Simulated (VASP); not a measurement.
# H on W(110): binding against coverage, part 3 of 10

Aim: adsorption energy and work function of H on W(110) from low coverage to a full layer.

VASP 6.6.1, plane waves and PAW; the level of theory is named at each step.

So far. Step 4 (Relaxing the atoms): Energy at zero smearing: -6.73444 eV. Step 5 (Relaxing the slab, cell 1 x 1, k-mesh 10×10×1): The run ended after 11 ionic steps, 0.036 eV below its first step, once the forces on the free atoms met EDIFFG = -0.03.

## Step 6: The vacuum level, cell 1 x 1, k-mesh 10×10×1

Level of this step: PBE; plane waves and PAW (W) (VASP).

A static run writes the electrostatic potential without exchange and correlation (LVHAR), which is flat in the vacuum and gives the level to count from. The dipole correction cancels the field that unlike faces would set up across the vacuum.

Input file INCAR:

```
SYSTEM = W
PREC = Normal
ENCUT = 320
EDIFF = 1E-06
NELM = 120
ISMEAR = 1
SIGMA = 0.15
LREAL = .FALSE.
ALGO = Fast
GGA = PE
NBANDS = 18
LASPH = .TRUE.
LORBIT = 11
LWAVE = .FALSE.
LCHARG = .FALSE.
KPAR = 8
IDIPOL = 3
LDIPOL = .TRUE.
DIPOL = 0.5 0.5 0.499
LVHAR = .TRUE.
LVACPOTAV = .TRUE.
```

Input file POSCAR:

```
W
1.0
    3.1720616382      0.0000000000      0.0000000000
    1.5860308191      2.2429862947      0.0000000000
    0.0000000000      0.0000000000     21.7289588841
W
4
Selective dynamics
Direct
    0.5000000000      0.0000000000      0.3451615000  F F F
    0.0000000000      0.0000000000      0.4483871700  F F F
    0.5000000000      0.0000000000      0.5519660628  T T T
    0.0000000000      0.0000000000      0.6509037398  T T T
```

Input file KPOINTS:

```
Automatic mesh
0
Gamma
10 10 1
0 0 0
```

The projector-augmented-wave data sets are W (PBE family, release 64).

The run is started by

```
> mpirun -np 8 vasp_std
```

Log:

```text
[... set-up lines as in an earlier step ...]
 entering main loop
       N       E                     dE             d eps       ncg     rms          rms(c)
DAV:   1     0.783697795083E+02    0.78370E+02   -0.71615E+03  1118   0.720E+02
DAV:   2    -0.436959655109E+02   -0.12207E+03   -0.11845E+03  1684   0.196E+02
DAV:   3    -0.517396368031E+02   -0.80437E+01   -0.78561E+01  1340   0.519E+01
DAV:   4    -0.521783228360E+02   -0.43869E+00   -0.43026E+00  1946   0.990E+00
DAV:   5    -0.521845938658E+02   -0.62710E-02   -0.62165E-02  1540   0.134E+00    0.390E+01
RMM:   6    -0.502380241994E+02    0.19466E+01   -0.35089E+00  1315   0.968E+00    0.174E+01
RMM:   7    -0.950213550497E+02   -0.44783E+02   -0.56197E+01  2002   0.240E+01    0.207E+01
RMM:   8    -0.492188235470E+02    0.45803E+02   -0.19662E+01  1816   0.175E+01    0.477E+00
RMM:   9    -0.491281531172E+02    0.90670E-01   -0.93648E-01  1400   0.532E+00    0.213E+00
RMM:  10    -0.490951330604E+02    0.33020E-01   -0.39553E-01  1732   0.262E+00    0.163E+00
RMM:  11    -0.491108415281E+02   -0.15708E-01   -0.62555E-02  1611   0.108E+00    0.124E+00
RMM:  12    -0.490963403505E+02    0.14501E-01   -0.27160E-02  1462   0.744E-01    0.485E-01
RMM:  13    -0.490967882893E+02   -0.44794E-03   -0.10933E-02  1776   0.388E-01    0.309E-01
RMM:  14    -0.490948534499E+02    0.19348E-02   -0.42992E-03  1649   0.215E-01    0.117E-01
RMM:  15    -0.490949005906E+02   -0.47141E-04   -0.14106E-03  1764   0.131E-01    0.796E-02
RMM:  16    -0.490949331653E+02   -0.32575E-04   -0.26403E-04  1670   0.582E-02    0.239E-02
RMM:  17    -0.490949468228E+02   -0.13658E-04   -0.10863E-04  1567   0.392E-02    0.181E-02
RMM:  18    -0.490949490035E+02   -0.21807E-05   -0.37043E-05  1623   0.234E-02    0.103E-02
RMM:  19    -0.490949595881E+02   -0.10585E-04   -0.13942E-05  1416   0.174E-02    0.530E-03
RMM:  20    -0.490949660627E+02   -0.64746E-05   -0.84566E-06  1219   0.115E-02    0.769E-03
RMM:  21    -0.490949736928E+02   -0.76301E-05   -0.43402E-06  1097   0.975E-03    0.358E-03
RMM:  22    -0.490949888237E+02   -0.15131E-04   -0.22644E-06   994   0.894E-03    0.573E-03
RMM:  23    -0.490950054046E+02   -0.16581E-04   -0.15568E-06   886   0.619E-03    0.214E-03
RMM:  24    -0.490950149534E+02   -0.95488E-05   -0.64277E-07   796   0.396E-03    0.118E-03
RMM:  25    -0.490950204259E+02   -0.54725E-05   -0.36913E-07   742   0.305E-03    0.158E-03
RMM:  26    -0.490950214542E+02   -0.10283E-05   -0.14291E-07   558   0.200E-03    0.751E-04
RMM:  27    -0.490950218364E+02   -0.38227E-06   -0.88158E-08   493   0.170E-03
 -----------------------------------------------------------------------------
|                                                                             |
|           W    W    AA    RRRRR   N    N  II  N    N   GGGG   !!!           |
|           W    W   A  A   R    R  NN   N  II  NN   N  G    G  !!!           |
|           W    W  A    A  R    R  N N  N  II  N N  N  G       !!!           |
|           W WW W  AAAAAA  RRRRR   N  N N  II  N  N N  G  GGG   !            |
|           WW  WW  A    A  R   R   N   NN  II  N   NN  G    G                |
|           W    W  A    A  R    R  N    N  II  N    N   GGGG   !!!           |
|                                                                             |
|     Did not find any points to average over, which means that no vacuum     |
|     field-free region was found. Please increase the size of  your cell     |
|     in the dimension of the dipole correction to obtain accurate            |
|     workfunction values.                                                    |
|                                                                             |
 -----------------------------------------------------------------------------

   1 F= -.49095022E+02 E0= -.49094799E+02  d E =-.668747E-03
```

It took 5.2 s on 8 MPI ranks of Intel Xeon 6975P-C (Granite Rapids), shared host; peak memory 1.3 GiB.

From OUTCAR (step 6):

```text
   NELECT =      24.0000    total number of electrons

 dipolmoment           0.000000      0.000000     -0.004524 electrons x Angstroem

 E-fermi :   0.4085

 k-point     1 :       0.0000    0.0000    0.0000
  band No.  band energies     occupation
    ...
      9      -1.0128      2.00000
     10      -0.9579      2.00000
     11      -0.7752      2.00000
     12      -0.4436      2.00000
     13       0.0881      2.01007
     14       1.0702     -0.00000
     15       1.1276     -0.00000
     16       2.0446     -0.00000
     17       2.1840     -0.00000
     18       2.7008     -0.00000

  Total       -5.8377498     -3.4093316     -1.7956479      0.0000000      0.0000000      0.0000000
  in kB      -60.4990983    -35.3323622    -18.6090669      0.0000000      0.0000000      0.0000000
  external PRESSURE =     -38.1468425 kB  Pullay stress =       0.0000000 kB

 POSITION                                       TOTAL-FORCE (eV/Angst)
 -----------------------------------------------------------------------------------
      1.58603      0.00000      7.50000        -0.000000      0.000000      0.684849
      0.00000      0.00000      9.74299        -0.000000      0.000000     -0.688325
      1.58603      0.00000     11.99365        -0.000000      0.000000     -0.000624
      0.00000      0.00000     14.14346         0.000000      0.000000      0.004100
 -----------------------------------------------------------------------------------
    total drift:                                0.000000     -0.000000     -0.000472

  FREE ENERGIE OF THE ION-ELECTRON SYSTEM (eV)
  ---------------------------------------------------
  free  energy   TOTEN  =       -49.0950218364 eV

  energy  without entropy=      -49.0943530897  energy(sigma->0) =      -49.09479892

 vacuum level on the upper side and lower side of the slab         5.239         5.354

[... 7 parts as in an earlier step ...]

[... 10 further parts left out ...]
```

Numbers from this step:

* electronic cycles: 27
* Fermi energy: 0.4085 eV
* dipole moment: 0, 0, -0.004524 e·Å
* vacuum levels: 5.239, 5.354 eV
* work functions of the upper and lower face: 4.830, 4.946 eV

The planar average of the electrostatic potential oscillates, so the rows of the table below give means over windows of 1 Å about each position, cut where the curve ends. Its maxima inside the range that stand out by 2 % of the span (Å: eV): 8.6: -2.54, 10.9: -2.77, 13.1: -3.56. Its minima: 7.5: -11.9, 9.7: -12.6, 12.0: -12.6, 14.1: -11.9.

Zero at the Fermi level. The planar average of the electrostatic potential by height; means over each step:

height (Å), planar average of the electrostatic potential (eV) and a bar from the least value:
```
        0        4.9 ##############################
        1        4.9 ##############################
        2        4.9 ##############################
        3        4.9 ##############################
        4        4.9 ##############################
        5        4.7 ##############################
        6        2.5 #########################
        7       -7.6 #######
        8       -8.1 ######
        9       -6.1 ##########
       10      -10.4 ##
       11       -4.7 ############
       12      -11.2 
       13       -5.2 ###########
       14      -10.4 ##
       15       -3.5 ##############
       16        3.8 ############################
       17        4.7 ##############################
       18        4.8 ##############################
       19        4.8 ##############################
       20        4.8 ##############################
       21        4.8 ##############################
```

Force by atom:

| atom | x (eV/Å) | y (eV/Å) | z (eV/Å) | size |
| --- | --- | --- | --- | --- |
| W1 | 0.000 | 0.000 | 0.685 | 0.685 |
| W2 | 0.000 | 0.000 | -0.688 | 0.688 |
| W3 | 0.000 | 0.000 | -0.001 | 0.001 |
| W4 | 0.000 | 0.000 | 0.004 | 0.004 |

The vacuum level lies 4.83 eV above the Fermi level at the upper face; the two faces differ by 0.12 eV, the step that the slab's dipole of -0.005 e·Å makes.

The program found no field-free point at its default tolerance, but its printed level agrees with the flat part of the planar average.

## Step 7: Relaxing the adsorbate, coverage 1/1, k-mesh 10×10×1

This step: PBE; plane waves and PAW (W, H) (VASP 6.6.1).

System of this step: HW4 (W(110)). The cell holds 5 atoms: 4 W and 1 H. Cell: a = 3.172 Å, b = 2.747 Å, c = 21.729 Å, α = 90.0°, β = 90.0°, γ = 54.7°. It derives from W. 1 H over hollow sites of a 1 x 1 cell of W(110). Vacuum lies along c.

The adsorbate starts over a high-symmetry site, and it relaxes with the upper layers within that symmetry.

Input file INCAR:

```
SYSTEM = HW4
PREC = Normal
ENCUT = 320
EDIFF = 1E-05
NELM = 120
ISMEAR = 1
SIGMA = 0.15
LREAL = .FALSE.
ALGO = Fast
GGA = PE
NBANDS = 18
LASPH = .TRUE.
LORBIT = 11
LWAVE = .FALSE.
LCHARG = .FALSE.
KPAR = 8
IBRION = 2
NSW = 45
ISIF = 2
EDIFFG = -0.03
POTIM = 0.4
MAXMIX = 40
IDIPOL = 3
LDIPOL = .TRUE.
DIPOL = 0.5 0.5 0.537
```

Input file POSCAR:

```
HW4
1.0
    3.1720616382      0.0000000000      0.0000000000
    1.5860308191      2.2429862947      0.0000000000
    0.0000000000      0.0000000000     21.7289588841
W H
4 1
Selective dynamics
Direct
    0.5000000000      0.0000000000      0.3451615000  F F F
    0.0000000000      0.0000000000      0.4483871700  F F F
    0.5000000000      0.0000000000      0.5519660600  T T T
    0.0000000000      0.0000000000      0.6509037400  T T T
    0.3750000000      0.2500000000      0.6877209700  T T T
```

KPOINTS is that of step 6.

PAW data sets: W and H (PBE family, release 64).

The run is started by

```
> mpirun -np 8 vasp_std
```

Log:

```text
[banner, memory and clock lines left out]
running    8 mpi-ranks, on    1 nodes
 distrk:  each k-point on    1 cores,    8 groups
 distr:  one band on    1 cores,    1 groups

 POSCAR found type information on POSCAR W H
 POSCAR found :  2 types and       5 ions
 [... a notice as in an earlier step ...]

 LDA part: xc-table for (Slater+PW92), standard interpolation
 POSCAR, INCAR and KPOINTS ok, starting setup
 FFT: planning ... GRIDC
 FFT: planning ... GRID_SOFT
 FFT: planning ... GRID
 WAVECAR not read
 entering main loop
       N       E                     dE             d eps       ncg     rms          rms(c)
DAV:   1     0.819822420206E+02    0.81982E+02   -0.73792E+03  1118   0.739E+02
DAV:   2    -0.471637918792E+02   -0.12915E+03   -0.12600E+03  1650   0.206E+02
DAV:   3    -0.558183539592E+02   -0.86546E+01   -0.84079E+01  1340   0.551E+01
DAV:   4    -0.563181016371E+02   -0.49975E+00   -0.49284E+00  1932   0.108E+01
DAV:   5    -0.563250441815E+02   -0.69425E-02   -0.68404E-02  1576   0.136E+00    0.421E+01
RMM:   6    -0.545207856693E+02    0.18043E+01   -0.40238E+00  1154   0.103E+01    0.188E+01
RMM:   7    -0.116953179754E+03   -0.62432E+02   -0.77849E+01  1751   0.323E+01    0.216E+01
RMM:   8    -0.531741434331E+02    0.63779E+02   -0.20979E+01  1513   0.208E+01    0.530E+00
RMM:   9    -0.530219228272E+02    0.15222E+00   -0.19288E+00  1358   0.609E+00    0.225E+00
RMM:  10    -0.530083820614E+02    0.13541E-01   -0.31549E-01  1314   0.273E+00    0.173E+00
RMM:  11    -0.530058916199E+02    0.24904E-02   -0.11320E-01  1523   0.114E+00    0.131E+00
RMM:  12    -0.530112435994E+02   -0.53520E-02   -0.23236E-02  1222   0.699E-01    0.750E-01
RMM:  13    -0.529998795632E+02    0.11364E-01   -0.24989E-02  1330   0.561E-01    0.269E-01
RMM:  14    -0.529987076367E+02    0.11719E-02   -0.44300E-03  1252   0.325E-01    0.910E-02
RMM:  15    -0.529988858908E+02   -0.17825E-03   -0.21649E-03  1506   0.150E-01    0.542E-02
RMM:  16    -0.529990098339E+02   -0.12394E-03   -0.43667E-04  1246   0.852E-02    0.459E-02
RMM:  17    -0.529989623216E+02    0.47512E-04   -0.25348E-04  1251   0.503E-02    0.188E-02
RMM:  18    -0.529989911720E+02   -0.28850E-04   -0.12762E-04  1087   0.366E-02    0.183E-02
RMM:  19    -0.529990037185E+02   -0.12546E-04   -0.53809E-05   889   0.249E-02    0.124E-02
RMM:  20    -0.529990399644E+02   -0.36246E-04   -0.18456E-05   771   0.177E-02    0.744E-03
RMM:  21    -0.529990739522E+02   -0.33988E-04   -0.99922E-06   745   0.133E-02    0.966E-03
RMM:  22    -0.529991128513E+02   -0.38899E-04   -0.71384E-06   743   0.110E-02    0.657E-03
RMM:  23    -0.529991318750E+02   -0.19024E-04   -0.52517E-06   683   0.885E-03    0.442E-03
RMM:  24    -0.529991383179E+02   -0.64429E-05   -0.21386E-06   590   0.694E-03
   1 F= -.52999138E+02 E0= -.52998808E+02  d E =-.529991E+02
 curvature:   0.00 expect dE= 0.000E+00 dE for cont linesearch  0.000E+00
 trial: gam= 0.00000 g(F)=  0.879E-01 g(S)=  0.000E+00 ort = 0.000E+00 (trialstep = 0.100E+01)
 search vector abs. value=  0.879E-01
 bond charge predicted
       N       E                     dE             d eps       ncg     rms          rms(c)
DAV:   1    -0.530757828814E+02   -0.76651E-01   -0.37061E+00  1168   0.112E+01    0.410E-01
RMM:   2    -0.530764330794E+02   -0.65020E-03   -0.31642E-02  1130   0.138E+00    0.533E-01
RMM:   3    -0.530753274603E+02    0.11056E-02   -0.86429E-03  1251   0.503E-01    0.301E-01
RMM:   4    -0.530752659616E+02    0.61499E-04   -0.39549E-03  1174   0.326E-01    0.159E-01
RMM:   5    -0.530752190926E+02    0.46869E-04   -0.10546E-03  1331   0.165E-01    0.971E-02
RMM:   6    -0.530749534499E+02    0.26564E-03   -0.29326E-04  1293   0.682E-02    0.540E-02
RMM:   7    -0.530749460598E+02    0.73902E-05   -0.16419E-04  1232   0.455E-02    0.170E-02
RMM:   8    -0.530749597293E+02   -0.13670E-04   -0.49217E-05   897   0.274E-02    0.833E-03
RMM:   9    -0.530749644648E+02   -0.47355E-05   -0.11109E-05   733   0.167E-02
   2 F= -.53074964E+02 E0= -.53074426E+02  d E =-.758261E-01
[... from here on, the cycles between the ionic steps are left out ...]
   3 F= -.53154736E+02 E0= -.53154956E+02  d E =-.155598E+00
   4 F= -.53174576E+02 E0= -.53174766E+02  d E =-.198402E-01
   5 F= -.53175659E+02 E0= -.53175816E+02  d E =-.209225E-01
   6 F= -.53194787E+02 E0= -.53195005E+02  d E =-.191281E-01
   7 F= -.53207052E+02 E0= -.53207365E+02  d E =-.313937E-01
   8 F= -.53217345E+02 E0= -.53217838E+02  d E =-.102925E-01
   9 F= -.53219308E+02 E0= -.53219910E+02  d E =-.122554E-01
  10 F= -.53219902E+02 E0= -.53220535E+02  d E =-.593768E-03
  11 F= -.53219915E+02 E0= -.53220562E+02  d E =-.607157E-03
 curvature:  -1.54 expect dE=-0.341E-03 dE for cont linesearch -0.948E-06
 trial: gam= 0.38141 g(F)=  0.221E-03 g(S)=  0.000E+00 ort = 0.213E-04 (trialstep = 0.209E+01)
 search vector abs. value=  0.345E-03
 bond charge predicted
       N       E                     dE             d eps       ncg     rms          rms(c)
DAV:   1    -0.532201531017E+02   -0.23827E-03   -0.13078E-01  1124   0.198E+00    0.546E-02
RMM:   2    -0.532201298316E+02    0.23270E-04   -0.61417E-04  1127   0.207E-01    0.638E-02
RMM:   3    -0.532201405194E+02   -0.10688E-04   -0.23490E-04  1252   0.735E-02    0.396E-02
RMM:   4    -0.532201438346E+02   -0.33151E-05   -0.57931E-05   987   0.389E-02
  12 F= -.53220144E+02 E0= -.53220793E+02  d E =-.228860E-03
 trial-energy change:   -0.000229  1 .order   -0.000208   -0.000479    0.000063
 step:   1.8468(harm=  1.8468)  dis= 0.00552  next Energy=   -53.220127 (dE=-0.212E-03)
 reached required accuracy - stopping structural energy minimisation
```

Run time: 19 s. Hardware: 8 MPI ranks; peak memory 1.6 GiB.

From OUTCAR (step 7):

```text
   NELECT =      25.0000    total number of electrons

 dipolmoment           0.000000      0.000000     -0.021451 electrons x Angstroem

 E-fermi :   0.6727

 k-point     1 :       0.0000    0.0000    0.0000
  band No.  band energies     occupation
    ...
      9      -0.8696      2.00000
     10      -0.7984      2.00000
     11      -0.6779      2.00000
     12      -0.4840      2.00000
     13      -0.0957      2.00000
     14       0.9342     -0.03337
     15       1.3805     -0.00000
     16       2.1297     -0.00000
     17       2.3993     -0.00000
     18       2.5536     -0.00000

  Total       -6.0483176     -2.8086194     -1.8781737      0.0000000      0.0299375      0.0000000
  in kB      -62.6813027    -29.1069241    -19.4643177      0.0000000      0.3102554      0.0000000
  external PRESSURE =     -37.0841815 kB  Pullay stress =       0.0000000 kB

 POSITION                                       TOTAL-FORCE (eV/Angst)
 -----------------------------------------------------------------------------------
      1.58603      0.00000      7.50000        -0.000000      0.018417      0.646839
      0.00000      0.00000      9.74299         0.000000     -0.034757     -0.639554
      3.17206      2.22863     11.99513         0.000000      0.001074     -0.013473
      1.58603      2.18082     14.20168         0.000000      0.007421      0.013573
      1.58603      0.63502     15.31080        -0.000000      0.007844     -0.007384
 -----------------------------------------------------------------------------------
    total drift:                                0.000002     -0.003101     -0.001259

  FREE ENERGIE OF THE ION-ELECTRON SYSTEM (eV)
  ---------------------------------------------------
  free  energy   TOTEN  =       -53.2201438346 eV

  energy  without entropy=      -53.2220919560  energy(sigma->0) =      -53.22079321

 vacuum level on the upper side and lower side of the slab         5.084         5.611

[... 8 parts as in an earlier step ...]

[... 10 further parts left out ...]
```

CONTCAR:

```
HW4
   1.00000000000000
     3.1720616382000002    0.0000000000000000    0.0000000000000000
     1.5860308191000001    2.2429862947000001    0.0000000000000000
     0.0000000000000000    0.0000000000000000   21.7289588840999990
  W               H
     4     1
Selective dynamics
Direct
     0.5000000000000000    0.0000000000000000    0.3451615000000032   F   F   F
     0.0000000000000000    0.0000000000000000    0.4483871699999966   F   F   F
     0.5032001092116376    0.9935997815767252    0.5520343656313871   T   T   T
     0.0138569717256227    0.9722860565487547    0.6535829052670252   T   T   T
     0.3584421755767431    0.2831156488465135    0.7046263219476496   T   T   T
```

This run has no spin polarisation. Its electron count is odd, so without a moment it is a metal by construction. The run keeps the 2 symmetry operations of its start, so it cannot find a distortion of lower symmetry.

Relaxation path:

| step | energy less that of the first step (eV) | largest force (eV/Å) |
| --- | --- | --- |
| 1 | 0.0000 | 1.2306 |
| 2 | -0.0758 | 0.9819 |
| 3 | -0.1556 | 0.6769 |
| 4 | -0.1754 | 0.5119 |
| 5 | -0.1765 | 0.6491 |
| 6 | -0.1956 | 0.3958 |
| 7 | -0.2079 | 0.3452 |
| 8 | -0.2182 | 0.1369 |
| 9 | -0.2202 | 0.1006 |
| 10 | -0.2208 | 0.0661 |
| 11 | -0.2208 | 0.0674 |
| 12 | -0.2210 | 0.0155 |

The atoms that moved most (Å):

| atom | dx | dy | dz | length |
| --- | --- | --- | --- | --- |
| H5 | 0.000 | 0.074 | 0.367 | 0.375 |
| W4 | 0.000 | -0.062 | 0.058 | 0.085 |
| W3 | 0.000 | -0.014 | 0.001 | 0.014 |

Final coordinates:

```cif
data_structure
_symmetry_space_group_name_H-M 'P 1'
_symmetry_Int_Tables_number 1
_cell_length_a 3.1721
_cell_length_b 2.7471
_cell_length_c 21.7290
_cell_angle_alpha 90.000
_cell_angle_beta 90.000
_cell_angle_gamma 54.736
_cell_volume 154.60
loop_
_atom_site_label
_atom_site_type_symbol
_atom_site_fract_x
_atom_site_fract_y
_atom_site_fract_z
_atom_site_occupancy
W1 W 0.50000 0.00000 0.34516 1
W2 W 0.00000 0.00000 0.44839 1
W3 W 0.50320 0.99360 0.55203 1
W4 W 0.01386 0.97229 0.65358 1
H5 H 0.35844 0.28312 0.70463 1
```

This step gave:

- electronic cycles: 96
- electrons: 25
- free energy (TOTEN): -53.2201 eV
- energy at zero smearing: -53.2208 eV
- Fermi energy: 0.6727 eV
- dipole moment: 0, 0, -0.02145 e·Å

The run ended after 12 ionic steps, 0.221 eV below its first step, once the forces on the free atoms met EDIFFG = -0.03.

VASP counts the dipole in electrons times Å, so a positive number points the physical dipole along −c.

(Part 3 of 10 ends here.)

[Lines on the potential files, build, host, timing and source positions are cut from VASP's logs without a mark.]

[Logs are printed without paths, hosts, clocks, repeated set-up lines and the standing remarks that a program may print on its own settings, such as how far it seeks lower states.]

[Hosts, paths, dates, database ids (printed as entryN), source tags and the programs' standing remarks are cut or masked in the printed files.]

[Runs that stopped without an error message from VASP are left out.]

[In band tables of VASP the shares of atoms and orbitals are scaled to a sum of 1 inside the atoms' spheres.]
